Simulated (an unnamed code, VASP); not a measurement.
# H2C15 (armchair C ribbon N=15 H edges) in two plane-wave programs

One calculation is typed for both programs; each brings its own data sets. How far apart do they land? Of the first pair: The structure shown is the start of the unnamed-code relaxation below; VASP solves that cell, so the two are compared at the walk's first step.

Program: the unnamed code. Level of theory: plane waves, with VASP 6.6.1 beside it; PBE. Results are calculated unless marked as measured.

## Step 1: Starting point

The cell holds 34 atoms: 30 C and 4 H. Its edges and angles: a = 26.070 Å, b = 7.000 Å, c = 4.158 Å, α = 90.0°, β = 90.0°, γ = 90.0°. Vacuum lies along a and b. The structure's axis is c.

## Step 2: unnamed code: relaxation, PBE

The unnamed code runs on its default PAW (the set named soft_2) files.

The two programs are compared at the cell with which this relaxation starts, whose forces are those of its first step.

File input.yaml:

```yaml
crystal:
  lattice:
    - [26.07, 0.0, 0.0]
    - [0.0, 7.0, 0.0]
    - [0.0, 0.0, 4.1576059877]
  atoms:
    - { symbol: C, position: [0.170134017, 0.5, 0.006750715] }
    - { symbol: C, position: [0.263513217, 0.5, 0.999913448] }
    - { symbol: C, position: [0.358209922, 0.5, 0.999590986] }
    - { symbol: C, position: [0.452782149, 0.5, 0.000250557] }
    - { symbol: C, position: [0.547217851, 0.5, 0.000250557] }
    - { symbol: C, position: [0.641790078, 0.5, 0.999590986] }
    - { symbol: C, position: [0.736486783, 0.5, 0.999913448] }
    - { symbol: C, position: [0.829865983, 0.5, 0.006750715] }
    - { symbol: C, position: [0.170134017, 0.5, 0.326582618] }
    - { symbol: C, position: [0.263513217, 0.5, 0.333419885] }
    - { symbol: C, position: [0.358209922, 0.5, 0.333742348] }
    - { symbol: C, position: [0.452782149, 0.5, 0.333082777] }
    - { symbol: C, position: [0.547217851, 0.5, 0.333082777] }
    - { symbol: C, position: [0.641790078, 0.5, 0.333742348] }
    - { symbol: C, position: [0.736486783, 0.5, 0.333419885] }
    - { symbol: C, position: [0.829865983, 0.5, 0.326582618] }
    - { symbol: H, position: [0.133401528, 0.5, 0.446742977] }
    - { symbol: H, position: [0.866598472, 0.5, 0.446742977] }
    - { symbol: C, position: [0.216323142, 0.5, 0.498749719] }
    - { symbol: C, position: [0.311019191, 0.5, 0.500603936] }
    - { symbol: C, position: [0.405409118, 0.5, 0.500139903] }
    - { symbol: C, position: [0.5, 0.5, 0.499722309] }
    - { symbol: C, position: [0.594590882, 0.5, 0.500139903] }
    - { symbol: C, position: [0.688980809, 0.5, 0.500603936] }
    - { symbol: C, position: [0.783676858, 0.5, 0.498749719] }
    - { symbol: C, position: [0.216323142, 0.5, 0.834583614] }
    - { symbol: C, position: [0.311019191, 0.5, 0.832729397] }
    - { symbol: C, position: [0.405409118, 0.5, 0.83319343] }
    - { symbol: C, position: [0.5, 0.5, 0.833611024] }
    - { symbol: C, position: [0.594590882, 0.5, 0.83319343] }
    - { symbol: C, position: [0.688980809, 0.5, 0.832729397] }
    - { symbol: C, position: [0.783676858, 0.5, 0.834583614] }
    - { symbol: H, position: [0.133401528, 0.5, 0.886590356] }
    - { symbol: H, position: [0.866598472, 0.5, 0.886590356] }
kpoints:
  mp_grid: { grid: [1, 1, 15] }
  band_path: { path: ["Γ", Z], npoints: 50 }
scf:
  occupations: { method: fermi_dirac, width: 0.05 }
hamiltonian:
  xc: pbe
relax:
  max_steps: 40
  f_tol: 0.02
output:
  stress: true
```

On the command line:

```bash
> dft run input.yaml --threads 4 --pin off --max-ram 16384MiB --backend cpu --events-out ev --progress --plain --runs-dir out
```

Numbers of over 12 decimals in the logs are rounded to 6 here.

Output:

```text
Warning: output.stress: scf.convergence.dr2_threshold = 1e-7 eV (the SCF's general default) is looser than the 3.4e-9 eV advised for a printed stress (1e-10 eV for each atom of the cell: 34). What an SCF threshold leaves in a stress goes as its square root, and in the free energy as the threshold itself, and one threshold admits the most on a small cell: [figures from the program's tests cut] Every solve of this run  [...]
Engine: dft, aarch64-unknown-linux-gnu
Pseudopotentials: kind: paw
Pseudopotential: C, paw, valence charge 4, recommended cutoff 420 eV (normal), C.paw
Pseudopotential: H, paw, valence charge 1, recommended cutoff 420 eV (normal), H.paw
Functional definition: PBE
  parameter kappa = 0.804
  parameter beta = 0.066725
  exchange = pbe_x(kappa = kappa, mu = beta*pi^2/3)
  correlation = pbe_c(beta = beta)
Crystal: 34 atoms, lattice volume = 758.722 Å³
Basis set: ecut = 420 eV, 14793 PW (Γ), exchange–correlation on 360×96×60 points (8 copies of the dense FFT grid, shifted against one another)
Bands: 96, of which v1, the nominal top of the filled ones, is band 62 counted from 1 (61 counted from 0)
Symmetry: 8 space group operations
Space group: Pmmm (ITA 47), of the structure as read, at distance tolerance 9.1e-5 Å
k-points: 8 of 15
Non-local potential: C, projectors of the file, l = 0: 2, l = 1: 2, l = 2: 1
Non-local potential: H, projectors of the file, l = 0: 2, l = 1: 1
PAW form: soft (Blöchl's): semilocal exchange-correlation on the pseudo side does not see the compensation charge
PAW one-centre angular grid: C, 110 points (default); XC on 64 Gauss nodes
PAW one-centre angular grid: H, 110 points (default); XC on 64 Gauss nodes
Initial density: superposition of atomic densities (neutral atoms: chi_scale 0, normalization atom), corrected by the library's trained network
Initial wavefunctions: pseudopotential atomic-orbital guess
Functional: x = pbe(κ = 0.804, μ = 0.219515), c = pbe(β = 0.066725)
SCF iter   1: F=—  HF=-7590.618386 eV  |F-HF|=—  |Δ(HF+E_count)|=         —  Δρ=2.50e-3  dr2=1.36e-1  ethr=1.77e-3  ⟨swp⟩=10.5  Hψ=4707  notcnv=0  defer=141
preconditioner: auto → LDOS  [insulator: Δε(μ)=0.111 eV  Ē_g=14.647 eV  σ=0.050 eV  W_gap=0.50  n_scr=118 (ndim 8)  ℏωp=15.0 eV  f_vac=0.582  D(μ)=0.99/eV (n_scr^D=4)  ε∞_Penn≈2.1  β→1.0]
SCF iter   2: F=—  HF=-7590.629350 eV  |F-HF|=—  |Δ(HF+E_count)|=   1.10e-2  Δρ=2.29e-3  dr2=1.49e-1  ethr=1.09e-4  ⟨swp⟩=2.6  Hψ=1411  notcnv=0  defer=217
SCF iter   3: F=—  HF=-7590.596920 eV  |F-HF|=—  |Δ(HF+E_count)|=   3.24e-2  Δρ=9.96e-4  dr2=2.09e-2  ethr=1.09e-4  ⟨swp⟩=2.6  Hψ=951  notcnv=0  defer=217
SCF iter   4: F=—  HF=-7590.592014 eV  |F-HF|=—  |Δ(HF+E_count)|=   4.91e-3  Δρ=2.40e-4  dr2=7.37e-4  ethr=1.69e-5  ⟨swp⟩=2.0  Hψ=1013  notcnv=0  defer=217
SCF iter   5: F=—  HF=-7590.592287 eV  |F-HF|=—  |Δ(HF+E_count)|=   2.73e-4  Δρ=3.67e-5  dr2=9.63e-6  ethr=5.95e-7  ⟨swp⟩=2.0  Hψ=1161  notcnv=0  defer=217
SCF iter   6: F=-7590.592343 eV  HF=-7590.592341 eV  |F-HF|=2.63e-6  |Δ(HF+E_count)|=   5.36e-5  Δρ=1.32e-5  dr2=1.92e-6  ethr=7.77e-9  ⟨swp⟩=4.1  Hψ=2278  notcnv=0
SCF 1 converged in 6 iterations: F = -7590.592343 eV  dr2 = 1.92e-6
  greatest PAW one-centre occupation: 0.689 electrons in one spin orbital (limit 2), on the C atom at site 15 (counted from 0), in its partial waves of l = 0
relax step   1: F+E_penalty+E_count = -7590.59234328 eV  Δ(F+E_penalty+E_count) = +0.000e0 eV  max|allowed force component| = 1.189e0 eV/Å  Δτ_max = 0.0000 Å  (6 SCF iters, dr2 threshold 1.00e-5 eV, accepted)
Initial density: handed on by an earlier stage of this run
Initial wavefunctions: those handed on with the density
iter 1 solved again at ethr=9.05e-5 eV; its pass at ethr=3.10e-3 eV (dr2=1.12e-1 eV) is discarded
SCF iter   1: F=—  HF=-7590.711072 eV  |F-HF|=—  |Δ(HF+E_count)|=         —  Δρ=5.58e-3  dr2=1.14e-1  ethr=9.05e-5  ⟨swp⟩=1.5  Hψ=2628  notcnv=0  defer=216
[...]
--- Forces (eV/Å), atoms counted from 1 ---
  atom   1  C     -0.00300229     0.00000000     0.00413444
  atom   2  C     -0.00115578     0.00000000    -0.00162917
  atom   3  C     -0.00119236    -0.00000000    -0.00634792
  atom   4  C      0.00317864    -0.00000000    -0.00251054
  atom   5  C     -0.00317864     0.00000000    -0.00251054
  atom   6  C      0.00119236     0.00000000    -0.00634792
  atom   7  C      0.00115578     0.00000000    -0.00162917
  atom   8  C      0.00300229     0.00000000     0.00413444
  atom   9  C     -0.00300229     0.00000000    -0.00413444
  atom  10  C     -0.00115578    -0.00000000     0.00162917
  atom  11  C     -0.00119236    -0.00000000     0.00634792
  atom  12  C      0.00317864    -0.00000000     0.00251054
  atom  13  C     -0.00317864     0.00000000     0.00251054
  atom  14  C      0.00119236     0.00000000     0.00634792
  atom  15  C      0.00115578    -0.00000000     0.00162917
  atom  16  C      0.00300229    -0.00000000    -0.00413444
  atom  17  H      0.00600664     0.00000000    -0.00323653
  atom  18  H     -0.00600664    -0.00000000    -0.00323653
  atom  19  C     -0.00197713     0.00000000    -0.00997358
  atom  20  C      0.00321021    -0.00000000    -0.00499022
  atom  21  C     -0.00233962     0.00000000    -0.00202482
  atom  22  C      0.00000000     0.00000000    -0.00735098
  atom  23  C      0.00233962     0.00000000    -0.00202482
  atom  24  C     -0.00321021    -0.00000000    -0.00499022
  atom  25  C      0.00197713    -0.00000000    -0.00997358
  atom  26  C     -0.00197713     0.00000000     0.00997358
  atom  27  C      0.00321021     0.00000000     0.00499022
  atom  28  C     -0.00233962    -0.00000000     0.00202482
  atom  29  C     -0.00000000    -0.00000000     0.00735098
  atom  30  C      0.00233962    -0.00000000     0.00202482
  atom  31  C     -0.00321021     0.00000000     0.00499022
  atom  32  C      0.00197713    -0.00000000     0.00997358
  atom  33  H      0.00600664     0.00000000     0.00323653
  atom  34  H     -0.00600664    -0.00000000     0.00323653
  max |Σ_I F_I| component: 1.73e-18 eV/Å
--- Stress (GPa, compression-positive) ---
       -0.016562      -0.000000       0.000000
       -0.000000       0.128942      -0.000000
        0.000000      -0.000000      10.592008
  P = ⅓ Tr σ = 3.5681 GPa (35.681 kbar)
--- Band table (eV; the first three rows and the last of 8) ---
  k-point 0: bands = [... 58 lower, -1.3479, -0.8377, -0.7647, -0.0132, 0.1373, 0.8952, 0.9184, 1.3970, ... 30 higher]
  k-point 1: bands = [... 58 lower, -1.5634, -1.0346, -0.9318, -0.5356, 0.6464, 0.9848, 1.1679, 1.6332, ... 30 higher]
  k-point 2: bands = [... 58 lower, -1.9206, -1.5855, -1.1849, -1.1306, 1.1587, 1.2051, 1.7315, 1.8442, ... 30 higher]
  k-point 7: bands = [... 58 lower, -3.1922, -2.9238, -2.6528, -2.5252, 1.7793, 1.9914, 2.2742, 2.7803, ... 30 higher]
--- Relaxed structure (4 steps of the walk, 4 accepted, 0 SCFs on fresh bases) ---
  F+E_penalty+E_count = -7590.69460534 eV   max|allowed force component| = 9.974e-3 eV/Å
  atoms:
    - { symbol: C, position: [0.167910, 0.500000, 0.00387201] }
    - { symbol: C, position: [0.262138, 0.500000, 0.998713] }
    - { symbol: C, position: [0.357394, 0.500000, 0.998695] }
    - { symbol: C, position: [0.452488, 0.500000, -0.000898652] }
    - { symbol: C, position: [0.547512, 0.500000, -0.000898652] }
    - { symbol: C, position: [0.642606, 0.500000, 0.998695] }
    - { symbol: C, position: [0.737862, 0.500000, 0.998713] }
    - { symbol: C, position: [0.832090, 0.500000, 0.00387201] }
    - { symbol: C, position: [0.167910, 0.500000, 0.329461] }
    - { symbol: C, position: [0.262138, 0.500000, 0.334620] }
    - { symbol: C, position: [0.357394, 0.500000, 0.334638] }
    - { symbol: C, position: [0.452488, 0.500000, 0.334232] }
    - { symbol: C, position: [0.547512, 0.500000, 0.334232] }
    - { symbol: C, position: [0.642606, 0.500000, 0.334638] }
    - { symbol: C, position: [0.737862, 0.500000, 0.334620] }
    - { symbol: C, position: [0.832090, 0.500000, 0.329461] }
    - { symbol: H, position: [0.131504, 0.500000, 0.455598] }
    - { symbol: H, position: [0.868496, 0.500000, 0.455598] }
    - { symbol: C, position: [0.214711, 0.500000, 0.497682] }
    - { symbol: C, position: [0.309888, 0.500000, 0.499457] }
    - { symbol: C, position: [0.404868, 0.500000, 0.498960] }
    - { symbol: C, position: [0.5, 0.500000, 0.498805] }
    - { symbol: C, position: [0.595132, 0.500000, 0.498960] }
    - { symbol: C, position: [0.690112, 0.500000, 0.499457] }
    - { symbol: C, position: [0.785289, 0.500000, 0.497682] }
    - { symbol: C, position: [0.214711, 0.500000, 0.835651] }
    - { symbol: C, position: [0.309888, 0.500000, 0.833877] }
    - { symbol: C, position: [0.404868, 0.500000, 0.834374] }
    - { symbol: C, position: [0.5, 0.500000, 0.834529] }
    - { symbol: C, position: [0.595132, 0.500000, 0.834374] }
    - { symbol: C, position: [0.690112, 0.500000, 0.833877] }
    - { symbol: C, position: [0.785289, 0.500000, 0.835651] }
    - { symbol: H, position: [0.131504, 0.500000, 0.877735] }
    - { symbol: H, position: [0.868496, 0.500000, 0.877735] }
```

The job ended after 92 s (4 threads of Arm Neoverse V1, shared host; peak memory 2.8 GiB).

## Step 3: VASP: single point, PBE, start cell, pair 1

The same cell, functional, mesh and smearing now go to VASP, with its own data sets.

Lines of VASP's logs that name or quote its potential files are left out.

File INCAR:

```
SYSTEM = H2C15
PREC = Accurate
ENCUT = 520
EDIFF = 1E-06
NELM = 120
ISMEAR = -1
SIGMA = 0.05
LREAL = Auto
ALGO = Normal
GGA = PE
NBANDS = 88
LORBIT = 11
LWAVE = .FALSE.
LCHARG = .FALSE.
ISIF = 2
LASPH = .TRUE.
GGA_COMPAT = .FALSE.
EFERMI = MIDGAP
KPAR = 4
```

File POSCAR:

```
H2C15
1.0
   26.0700000000      0.0000000000      0.0000000000
    0.0000000000      7.0000000000      0.0000000000
    0.0000000000      0.0000000000      4.1576059877
C H
30 4
Direct
    0.1701340238      0.5000000000      0.0067506413
    0.2635132336      0.5000000000      0.9999132944
    0.3582099348      0.5000000000      0.9995908733
    0.4527821634      0.5000000000      0.0002505063
    0.5472178366      0.5000000000      0.0002505063
    0.6417900652      0.5000000000      0.9995908733
    0.7364867664      0.5000000000      0.9999132944
    0.8298659762      0.5000000000      0.0067506413
    0.1701340238      0.5000000000      0.3265825358
    0.2635132336      0.5000000000      0.3334198826
    0.3582099348      0.5000000000      0.3337423037
    0.4527821634      0.5000000000      0.3330826708
    0.5472178366      0.5000000000      0.3330826708
    0.6417900652      0.5000000000      0.3337423037
    0.7364867664      0.5000000000      0.3334198826
    0.8298659762      0.5000000000      0.3265825358
    0.2163231300      0.5000000000      0.4987496426
    0.3110191791      0.5000000000      0.5006038346
    0.4054091293      0.5000000000      0.5001398656
    0.5000000000      0.5000000000      0.4997221974
    0.5945908707      0.5000000000      0.5001398656
    0.6889808209      0.5000000000      0.5006038346
    0.7836768700      0.5000000000      0.4987496426
    0.2163231300      0.5000000000      0.8345835344
    0.3110191791      0.5000000000      0.8327293424
    0.4054091293      0.5000000000      0.8331933114
    0.5000000000      0.5000000000      0.8336109796
    0.5945908707      0.5000000000      0.8331933114
    0.6889808209      0.5000000000      0.8327293424
    0.7836768700      0.5000000000      0.8345835344
    0.1334015343      0.5000000000      0.4467429106
    0.8665984657      0.5000000000      0.4467429106
    0.1334015343      0.5000000000      0.8865902664
    0.8665984657      0.5000000000      0.8865902664
```

File KPOINTS:

```
Automatic mesh
0
Gamma
1 1 15
0 0 0
```

PAW data sets: C and H (PBE family, release 64).

On the command line:

```bash
> mpirun -np 4 vasp_std
```

Output:

```text
[banner, memory and clock lines left out]
running    4 mpi-ranks, on    1 nodes
[...]
LDA part: xc-table for (Slater+PW92), standard interpolation
 POSCAR, INCAR and KPOINTS ok, starting setup
[...]
entering main loop
       N       E                     dE             d eps       ncg     rms          rms(c)
DAV:   1     0.943234869326E+03    0.94323E+03   -0.52425E+04  1424   0.115E+03
DAV:   2    -0.170222971952E+03   -0.11135E+04   -0.10595E+04  2008   0.276E+02
DAV:   3    -0.309874868318E+03   -0.13965E+03   -0.13873E+03  1704   0.101E+02
DAV:   4    -0.313863633349E+03   -0.39888E+01   -0.39771E+01  1784   0.206E+01
[...]
DAV:  21    -0.289109015382E+03   -0.40609E-05   -0.43504E-07  1096   0.204E-03    0.771E-04
DAV:  22    -0.289109017584E+03   -0.22024E-05   -0.19690E-07  1104   0.130E-03    0.111E-04
DAV:  23    -0.289109018236E+03   -0.65190E-06   -0.62918E-08  1032   0.653E-04
   1 F= -.28910902E+03 E0= -.28910516E+03  d E =-.770772E-02
```

OUTCAR, selected parts (step 3):

```text
  Total       10.1862203      0.3063423     58.4779511      0.0000000      0.0000000      0.0000000
  in kB       21.5100415      0.6468971    123.4867411      0.0000000      0.0000000      0.0000000
  external PRESSURE =      48.5478932 kB  Pullay stress =       0.0000000 kB

 POSITION                                       TOTAL-FORCE (eV/Angst)
 -----------------------------------------------------------------------------------
      4.43539      3.50000      0.02807        -0.275671      0.000000     -1.208980
      6.86979      3.50000      4.15725         0.023601     -0.000000     -0.564472
      9.33853      3.50000      4.15591         0.036850      0.000000     -0.381725
     11.80403      3.50000      0.00104        -0.058578     -0.000000     -0.507173
     14.26597      3.50000      0.00104         0.058578      0.000000     -0.507173
     16.73147      3.50000      4.15591        -0.036850     -0.000000     -0.381725
     19.20021      3.50000      4.15725        -0.023601     -0.000000     -0.564472
     21.63461      3.50000      0.02807         0.275671     -0.000000     -1.208980
      4.43539      3.50000      1.35780        -0.275671     -0.000000      1.208980
      6.86979      3.50000      1.38623         0.023601     -0.000000      0.564472
      9.33853      3.50000      1.38757         0.036850     -0.000000      0.381725
     11.80403      3.50000      1.38483        -0.058578      0.000000      0.507173
     14.26597      3.50000      1.38483         0.058578     -0.000000      0.507173
     16.73147      3.50000      1.38757        -0.036850     -0.000000      0.381725
[...]
-----------------------------------------------------------------------------------
    total drift:                                0.000000     -0.000000      0.000088

  FREE ENERGIE OF THE ION-ELECTRON SYSTEM (eV)
  ---------------------------------------------------
  free  energy   TOTEN  =      -289.1090182359 eV

  energy  without entropy=     -289.1013105138  energy(sigma->0) =     -289.10516437

[... 3 further parts left out ...]
[key lines of the parts left out:]
E-fermi :  -0.7478
```

## Step 4: Side by side

Known differences besides the potentials themselves: the cutoff is 420 eV in the unnamed code and 520 eV in VASP (PREC = Accurate, projectors in real space). Total energies have different zeros and are not compared.

Forces on 7 of the 34 atoms, those with the largest forces and the largest differences (eV/Å; atoms numbered as in POSCAR):

| atom | unnamed code x, y, z | VASP x, y, z |
| --- | --- | --- |
| C1 | -0.255, 0.000, -1.189 | -0.276, 0.000, -1.209 |
| C7 | -0.020, 0.000, -0.558 | -0.024, 0.000, -0.564 |
| C8 | 0.255, 0.000, -1.189 | 0.276, 0.000, -1.209 |
| C9 | -0.255, 0.000, 1.189 | -0.276, 0.000, 1.209 |
| C10 | 0.020, 0.000, 0.558 | 0.024, 0.000, 0.564 |
| C15 | -0.020, 0.000, 0.558 | -0.024, 0.000, 0.564 |
| C16 | 0.255, 0.000, 1.189 | 0.276, 0.000, 1.209 |

The forces differ by 7.4 meV/Å r.m.s., which is 2.1 % of the r.m.s. force of 0.348 eV/Å (both taken over all components).

## Step 5: unnamed code: relaxation, PBE

This run makes the geometry at which the two programs are then compared.

The structure compared here is the end of the unnamed-code relaxation.

This is the run of step 2 again, met here at its other cell.

[end of part 1 of 2]

[Lines on the potential files, build, host, timing and source positions are cut from VASP's logs without a mark.]

[Logs are printed without paths, hosts, clocks, repeated set-up lines and the standing remarks that a program may print on its own settings, such as how far it seeks lower states.]

[Hosts, paths, dates, database ids (printed as entryN), source tags and the programs' standing remarks are cut or masked in the printed files.]

[VASP runs that did not converge can be left out without a line of their own.]
